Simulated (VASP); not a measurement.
A cell of In (bct) near equilibrium:

```xyz
1
Lattice="-1.6431 1.6431 2.5334 1.6431 -1.6431 2.5334 1.6431 1.6431 -2.5334" Properties=species:S:1:pos:R:3 pbc="T T T"
In     0.0000     0.0000     5.0668
```

The numbers are results of PBE GGA, VASP's PBE PAW potentials (set 64) (plane waves; VASP), not measurements.

```csv
run,ΔE (meV/atom),σxx,σyy,σzz,"largest shear component, with its sign (GPa)",largest force (eV/Å)
as it is,0.0,0.05,0.05,0.08,0.00,0.000
after one change,14.6,2.34,3.10,2.74,0.00,0.000
```
Stress is in GPa, positive when the cell is compressed.

**Question.** What was changed between the two runs?
(A) uniaxial strain of -2.0 % along x
(B) isotropic strain of +2.0 %
(C) biaxial strain of -3.0 % in the yz plane
(D) biaxial strain of -1.5 % in the xy plane

**Answer.** C, biaxial strain of -3.0 % in the yz plane

The compound is In in the bct structure.
